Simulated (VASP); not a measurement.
**A VASP 6.6.1 single-point calculation on SrZrO3**

INCAR

```
METAGGA = TPSS
ENCUT = 520
NELM = 91
PREC = Accurate
LWAVE = .FALSE.
IBRION = -1
AMIX = 0.2
LREAL = .FALSE.
NSW = 0
SIGMA = 0.02
EDIFF = 1E-7
NBANDS = 28
LCHARG = .FALSE.
ISIF = 2
ISMEAR = -1
BMIX = 0.0001
LASPH = .TRUE.
```

KPOINTS

```
KPOINTS created by Atomic Simulation Environment
0
Gamma
6 6 6
0 0 0
```

POSCAR

```
Sr Zr O
 1.0000000000000000
     4.3135742986999999    0.0000000000000000    0.0000000000000000
     0.0000000000000000    4.3135742986999999    0.0000000000000000
     0.0000000000000000    0.0000000000000000    4.0803361820999999
 Sr  Zr  O
   1   1   3
Cartesian
  0.0000000000000000  0.0000000000000000  0.0000000000000000
  2.1567871493499999  2.1567871493499999  2.0401680910500004
  2.1567871493499999  2.1567871493499999  0.0000000000000000
  2.1567871493499999  0.0000000000000000  2.0401680910500004
  0.0000000000000000  2.1567871493499999  2.0401680910500004
```

The recommended PBE PAW datasets give the neutral cell 40 valence electrons.

Command

```
mpirun -np 1 vasp_std
```

OSZICAR

```
N       E                     dE             d eps       ncg     rms          rms(c)
DAV:   1     0.380222525007E+03    0.38022E+03   -0.21983E+04  2240   0.146E+03
DAV:   2     0.566570887846E+02   -0.32357E+03   -0.31011E+03  2828   0.399E+02
DAV:   3     0.336194204981E+02   -0.23038E+02   -0.22811E+02  3128   0.110E+02
DAV:   4     0.328955279832E+02   -0.72389E+00   -0.72290E+00  3532   0.167E+01
DAV:   5     0.328871004013E+02   -0.84276E-02   -0.84261E-02  2744   0.157E+00    0.943E+01
DAV:   6    -0.704001679531E+02   -0.10329E+03   -0.36857E+02  2256   0.185E+02    0.218E+01
DAV:   7    -0.663018678803E+02    0.40983E+01   -0.13923E+01  3520   0.289E+01    0.128E+01
DAV:   8    -0.653692693746E+02    0.93260E+00   -0.68224E+00  2564   0.132E+01    0.632E+00
DAV:   9    -0.654725901679E+02   -0.10332E+00   -0.56758E-01  3072   0.518E+00    0.458E+00
DAV:  10    -0.654766900301E+02   -0.40999E-02   -0.19748E-01  2804   0.323E+00    0.117E+00
DAV:  11    -0.654734986459E+02    0.31914E-02   -0.48444E-02  3028   0.146E+00    0.732E-01
DAV:  12    -0.654702708713E+02    0.32278E-02   -0.21713E-02  3124   0.848E-01    0.331E-01
DAV:  13    -0.654708013030E+02   -0.53043E-03   -0.15829E-03  2760   0.264E-01    0.193E-01
DAV:  14    -0.654705833764E+02    0.21793E-03   -0.47828E-04  3104   0.140E-01    0.114E-01
DAV:  15    -0.654706535846E+02   -0.70208E-04   -0.26065E-04  2940   0.106E-01    0.145E-02
DAV:  16    -0.654706572013E+02   -0.36167E-05   -0.20783E-05  3000   0.314E-02    0.106E-02
DAV:  17    -0.654706574122E+02   -0.21092E-06   -0.31288E-06  2920   0.119E-02    0.614E-03
DAV:  18    -0.654706589579E+02   -0.15457E-05   -0.26499E-06  2692   0.110E-02    0.184E-03
DAV:  19    -0.654706588049E+02    0.15304E-06   -0.40444E-07  2948   0.364E-03    0.107E-03
DAV:  20    -0.654706588122E+02   -0.73719E-08   -0.27876E-07  2404   0.348E-03
   1 F= -.65470659E+02 E0= -.65470659E+02  d E =-.162988E-10
```

From OUTCAR

```
k-points           NKPTS =     40   k-points in BZ     NKDIM =     40   number of bands    NBANDS=     28

   NELECT =      40.0000    total number of electrons

   dimension x,y,z NGX =    32 NGY =   32 NGZ =   30
   dimension x,y,z NGXF=    64 NGYF=   64 NGZF=   60

  energy-cutoff  :      520.00
  volume of cell :       75.92
      direct lattice vectors                 reciprocal lattice vectors
     4.313574299  0.000000000  0.000000000     0.231826307  0.000000000  0.000000000
     0.000000000  4.313574299  0.000000000     0.000000000  0.231826307  0.000000000
     0.000000000  0.000000000  4.080336182     0.000000000  0.000000000  0.245077845

 k-points in reciprocal lattice and weights: KPOINTS created by Atomic Simulation Env
   0.00000000  0.00000000  0.00000000       0.005
   0.16666667  0.00000000  0.00000000       0.019
   0.33333333  0.00000000  0.00000000       0.019
   0.50000000  0.00000000  0.00000000       0.009
   0.16666667  0.16666667  0.00000000       0.019
   0.33333333  0.16666667  0.00000000       0.037
   0.50000000  0.16666667  0.00000000       0.019
   0.33333333  0.33333333  0.00000000       0.019
   ...

 E-fermi :   3.6113

 k-point     1 :       0.0000    0.0000    0.0000
  band No.  band energies     occupation
      1     -44.5958      2.00000
      2     -30.8621      2.00000
      3     -22.4935      2.00000
      4     -22.4287      2.00000
      5     -22.4287      2.00000
      6     -13.9122      2.00000
      7     -13.4383      2.00000
      8     -13.2657      2.00000
      9     -12.5772      2.00000
     10     -12.5772      2.00000
     11     -12.5410      2.00000
     12       1.1971      2.00000
     13       1.1971      2.00000
     14       1.5670      2.00000
     15       2.2005      2.00000
     16       2.2005      2.00000
     17       2.3836      2.00000
     18       2.7661      2.00000
     19       2.7661      2.00000
     20       2.8686      2.00000
     21       6.3643      0.00000
     22       6.5898      0.00000
     23       6.5898      0.00000
     24       7.3822      0.00000
     25       8.0244      0.00000
     26       8.3737      0.00000
     27      10.2199      0.00000
     28      10.9533      0.00000

 k-point     2 :       0.1667    0.0000    0.0000
  band No.  band energies     occupation
      1     -44.5953      2.00000
      2     -30.8610      2.00000
      3     -22.4924      2.00000
      4     -22.4759      2.00000
      5     -22.4276      2.00000
      6     -13.9547      2.00000
      7     -13.4172      2.00000
      8     -13.1637      2.00000
      9     -12.5751      2.00000
     10     -12.5384      2.00000
     11     -12.4586      2.00000
     12       0.9223      2.00000
     13       1.1746      2.00000
     14       1.5333      2.00000
     15       1.9907      2.00000
     16       2.0233      2.00000
     17       2.1158      2.00000
     18       2.1721      2.00000
     19       2.6949      2.00000
     20       2.8090      2.00000
     21       6.6648      0.00000
     22       6.8910      0.00000
     23       7.0899      0.00000
     24       7.9157      0.00000
     25       8.3701      0.00000
     26       8.6928      0.00000
     27      10.5790      0.00000
     28      11.0314      0.00000

 ...

  Total       -5.0604685     -5.0604685      1.0136885      0.0000000     -0.0000000      0.0000000
  in kB     -106.7900512   -106.7900512     21.3916656      0.0000000     -0.0000000      0.0000000
  external PRESSURE =     -64.0628123 kB  Pullay stress =       0.0000000 kB

 POSITION                                       TOTAL-FORCE (eV/Angst)
 -----------------------------------------------------------------------------------
      0.00000      0.00000      0.00000         0.000000      0.000000      0.000000
      2.15679      2.15679      2.04017         0.000000      0.000000      0.000000
      2.15679      2.15679      0.00000         0.000000      0.000000      0.000000
      2.15679      0.00000      2.04017         0.000000      0.000000      0.000000
      0.00000      2.15679      2.04017         0.000000      0.000000      0.000000
 -----------------------------------------------------------------------------------
    total drift:                                0.000000     -0.000000     -0.000000

  FREE ENERGIE OF THE ION-ELECTRON SYSTEM (eV)
  ---------------------------------------------------
  free  energy   TOTEN  =       -65.4706588122 eV

  energy  without entropy=      -65.4706588122  energy(sigma->0) =      -65.47065881
```

It converged. Results: gap between bands v and c on the k mesh 3.17 eV; least direct gap on the k mesh 3.50 eV; pressure -6.4 GPa. Band v is the last that the valence electrons fill when counted band by band, and c is the next.

On sound settings PBE gives a gap of 3.06 eV on its mesh and a pressure of -5.2 GPa for the intended cell.

The run took about 3 min on one core of a shared host (Intel Xeon Platinum 8488C) and held 0.23 GiB at most.
